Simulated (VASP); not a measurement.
These are PBE GGA, VASP's PBE PAW potentials (set 64) (plane waves; VASP) values and carry that method's errors.

A VASP calculation is set up with these files.

**INCAR**
```
! general
SYSTEM  = Mo16N
PREC    = Normal
ENCUT   = 400
LREAL   = .FALSE.
LASPH   = .TRUE.

! electronic loop
EDIFF   = 1E-6
NELM    = 100
NELMIN  = 4
ALGO    = Normal
LMAXMIX = 4

! smearing
ISMEAR  = 1
SIGMA   = 0.1

! functional
GGA     = PE

! output
LWAVE   = .FALSE.
LCHARG  = .FALSE.
LORBIT  = 11
LVHAR   = .TRUE.

! other
LDIPOL  = .TRUE.
IDIPOL  = 3
DIPOL   = 0.5 0.5 0.5
```

File KPOINTS:
```
Automatic mesh
0
Gamma
5 6 1
0 0 0
```

**POSCAR**
```
Mo16N
1
    6.3028336435     0.0000000000     0.0000000000
    3.1514168217     4.4567766887     0.0000000000
    0.0000000000     0.0000000000    20.6914615183
Mo N
16 1
Direct
  0.7500000000   0.5000000000   0.3451177839
  0.2500000000   0.5000000000   0.3451177839
  0.7500000000   0.0000000000   0.3434398905
  0.2500000000   0.0000000000   0.3424234186
  0.9986714197   0.0000000000   0.4474300870
  0.5013285803   0.0000000000   0.4474300870
  0.0013811046   0.4972377909   0.4458370852
  0.4986188954   0.5027622091   0.4458370852
  0.7500000000   0.5000000000   0.5575949223
  0.2500000000   0.5000000000   0.5575949223
  0.7500000000   0.0000000000   0.5525321240
  0.2500000000   0.0000000000   0.5541493073
  0.9944414209   0.0000000000   0.6615816380
  0.5055585791   0.0000000000   0.6615816380
  0.9968468346   0.5063063309   0.6602911576
  0.5031531654   0.4936936691   0.6602911576
  0.2500000000   0.0000000000   0.7148859115
```

POTCAR, in this order: Mo N (PBE.64 set). Program: vasp_std. Read from the step before: WAVECAR.

What VASP printed:

File OSZICAR:
```
       N       E                     dE             d eps       ncg     rms          rms(c)
DAV:   1    -0.175345479374E+03   -0.17535E+03   -0.25867E-04  3120   0.462E-02    0.319E-02
DAV:   2    -0.175346850232E+03   -0.13709E-02   -0.90389E-03  3528   0.305E-01    0.165E-01
DAV:   3    -0.175345458896E+03    0.13913E-02   -0.77213E-03  3784   0.305E-01    0.353E-02
DAV:   4    -0.175345437504E+03    0.21392E-04   -0.42358E-04  3296   0.624E-02    0.779E-03
DAV:   5    -0.175345440045E+03   -0.25405E-05   -0.40017E-05  2896   0.204E-02    0.202E-03
DAV:   6    -0.175345440426E+03   -0.38096E-06   -0.39470E-06  1632   0.565E-03
   1 F= -.17534544E+03 E0= -.17534680E+03  d E =0.407944E-02
```

### OUTCAR
```
------------------------ aborting loop because EDIFF is reached ----------------------------------------
  FORCE on cell =-STRESS in cart. coord.  units (eV):
  Direction    XX          YY          ZZ          XY          YZ          ZX
  --------------------------------------------------------------------------------------
  Total      -11.7535110    -10.7525773     -0.4725157      0.0000000      0.0000000     -0.0000000
  in kB      -32.3989038    -29.6398001     -1.3025036      0.0000000      0.0000000     -0.0000000
  external PRESSURE =     -21.1137358 kB  Pullay stress =       0.0000000 kB
  volume of cell :      581.23
      direct lattice vectors                 reciprocal lattice vectors
     6.302833643  0.000000000  0.000000000     0.158658796 -0.112188704  0.000000000
     3.151416822  4.456776689  0.000000000     0.000000000  0.224377408  0.000000000
     0.000000000  0.000000000 20.691461518     0.000000000  0.000000000  0.048329114
 POSITION                                       TOTAL-FORCE (eV/Angst)
 -----------------------------------------------------------------------------------
      6.30283      2.22839      7.14099        -0.000000      0.000000     -0.022390
      3.15142      2.22839      7.14099         0.000000     -0.000000     -0.022390
      4.72713      0.00000      7.10627        -0.000000      0.000000     -0.010074
      1.57571      0.00000      7.08524         0.000000      0.000000     -0.000800
      6.29446      0.00000      9.25798         0.001795      0.000000      0.012133
      3.15979      0.00000      9.25798        -0.001795      0.000000      0.012133
      1.57571      2.21608      9.22502         0.000000     -0.000450      0.020195
      4.72713      2.24070      9.22502        -0.000000      0.000450      0.020195
      6.30283      2.22839     11.53745         0.000000      0.000000     -0.028881
      3.15142      2.22839     11.53745         0.000000      0.000000     -0.028881
      4.72713      0.00000     11.43270         0.000000      0.000000     -0.006620
      1.57571      0.00000     11.46616         0.000000      0.000000      0.013421
      6.26780      0.00000     13.68909         0.037574      0.000000      0.069351
      3.18645      0.00000     13.68909        -0.037574      0.000000      0.069351
      7.87854      2.25649     13.66239         0.000000     -0.041198     -0.014302
      4.72713      2.20028     13.66239        -0.000000      0.041198     -0.014302
      1.57571      0.00000     14.79203         0.000000      0.000000     -0.068138
 -----------------------------------------------------------------------------------
    total drift:                                0.000017      0.000026      0.001527
  FREE ENERGIE OF THE ION-ELECTRON SYSTEM (eV)
  ---------------------------------------------------
  free  energy   TOTEN  =      -175.3454404258 eV

  energy  without entropy=     -175.3495198653  energy(sigma->0) =     -175.34680024

 total charge

# of ion       s       p       d       tot
------------------------------------------
    1        0.519   0.417   4.315   5.251
    2        0.519   0.417   4.315   5.251
    3        0.511   0.409   4.279   5.199
    4        0.506   0.402   4.272   5.180
    5        0.530   0.569   4.342   5.441
    6        0.530   0.569   4.342   5.441
    7        0.527   0.561   4.347   5.435
    8        0.527   0.561   4.347   5.435
    9        0.518   0.556   4.321   5.394
   10        0.518   0.556   4.321   5.394
   11        0.528   0.556   4.338   5.423
   12        0.519   0.556   4.313   5.388
   13        0.520   0.557   4.348   5.426
   14        0.520   0.557   4.348   5.426
   15        0.494   0.422   4.294   5.209
   16        0.494   0.422   4.294   5.209
   17        1.301   2.287   0.000   3.588
--------------------------------------------------
tot          9.582  10.374  69.135  89.090
```
(Selected blocks of OUTCAR.)

This is a static run: the atoms are held fixed and the electronic loop converged, but forces of up to about 0.08 eV/Å remain, so the geometry is not fully relaxed.  At this cut-off the stress carries a Pulay error, which pulls relaxed volumes low.

The cell is a thin slab with vacuum, built from Mo (bcc): (110) face, N adsorbed.
